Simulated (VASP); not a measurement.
Calculation: PBEsol GGA, VASP's PBE PAW potentials (set 64) (plane waves; VASP).

VASP ran on this input.

INCAR:
```
! general
SYSTEM   =  HfS2
PREC     =  Accurate
ENCUT    =  500
LREAL    =  .False.
LASPH    =  .True.

! electronic loop
EDIFF    =  1E-6
NELM     =  100
ALGO     =  Normal
LMAXMIX  =  6

! smearing
ISMEAR   =  1
SIGMA    =  0.1

! functional
GGA      =  PS

! ions
IBRION   =  2
NSW      =  40
ISIF     =  3
EDIFFG   =  -0.02
PSTRESS  =  300

! output
LWAVE    =  .False.
LCHARG   =  .False.
```

KPOINTS:
```
Automatic mesh
0
Gamma
11 11 6
0 0 0
```

### POSCAR
```
HfS2
1
    1.6356544698    -2.8330355710    -0.0000000000
    1.6356544698     2.8330355710    -0.0000000000
   -0.0000000000    -0.0000000000     5.0701634253
Hf S
1 2
Direct
  1.0000000000   0.0000000000   0.0000000000
  0.3333330000   0.6666670000   0.2973417816
  0.6666670000   0.3333330000   0.7026582184
```

POTCAR, in this order: Hf_pv S (PBE.64 set). Program: vasp_std.

The relaxation has no dispersion term, which matters less for layers pressed together like these than at zero pressure. Unless said otherwise, spin-orbit coupling is left out, though it shifts the bands of the heavy elements here.

Problem. Predict the energy per atom (σ→0), volume per atom, band gap (on the k-mesh).

Solution. 
```yaml
energy per atom (σ→0): -7.613 eV/atom
band gap (on the k-mesh): none (metal, semimetal or under 0.01 eV)
volume_per_atom: 15.52 Å³/atom
```

### OSZICAR
```
...
DAV:   2    -0.228371500546E+02    0.20425E-05   -0.92124E-06  3229   0.194E-02    0.940E-03
DAV:   3    -0.228371493847E+02    0.66985E-06   -0.85455E-07  1680   0.727E-03
   6 F= -.14118537E+02 E0= -.14118373E+02  d E =-.113846E-02
       N       E                     dE             d eps       ncg     rms          rms(c)
DAV:   1    -0.228383906212E+02   -0.12406E-02   -0.44326E-05  2702   0.489E-02    0.210E-02
DAV:   2    -0.228383895056E+02    0.11156E-05   -0.42083E-06  2928   0.128E-02    0.437E-03
DAV:   3    -0.228383890877E+02    0.41782E-06   -0.54906E-07  1491   0.587E-03
   7 F= -.14118536E+02 E0= -.14118370E+02  d E =-.113675E-02
```

The compound is HfS2 in the 1T layered structure. This run relaxes it under an external pressure of 30 GPa. The F and E0 in the OSZICAR therefore include the pressure–volume term, which the energy per atom above leaves out. Symmetry was kept, so distortions that lower it aren't found.
